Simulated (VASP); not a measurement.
A cell of CdF$_{2}$ (fluorite) near equilibrium:

```
CdF2
1.0
    0.00000     2.69927     2.69927
    2.69927     0.00000     2.69927
    2.69927     2.69927     0.00000
Cd F
1 2
Direct
  0.00000   0.00000   0.00000
  0.25000   0.25000   0.25000
  0.75000   0.75000   0.75000
```

Calculation: PBEsol GGA, VASP's PBE PAW potentials (set 64) (plane waves; VASP).

| run | ΔE (meV/atom) | σxx | σyy | σzz | largest shear component, with its sign (GPa) | largest force (eV/Å) | gap (eV) |
|---|---|---|---|---|---|---|---|
| as it is | 0.0 | -0.27 | -0.27 | -0.27 | 0.00 | 0.000 | 2.90 |
| after one change | 2.0 | 0.87 | 2.54 | 0.87 | 0.00 | 0.000 | 2.94 |
Stress is in GPa, positive when the cell is compressed; gaps are those on the k-mesh, and 0.00 means metallic.

### Question
What was changed between the two runs?
(A) uniaxial strain of -1.5 % along y
(B) isotropic strain of -1.5 %
(C) biaxial strain of +3.0 % in the xy plane
(D) biaxial strain of +2.0 % in the xz plane

### Answer
A, uniaxial strain of -1.5 % along y

The compound is CdF2 in the fluorite structure.
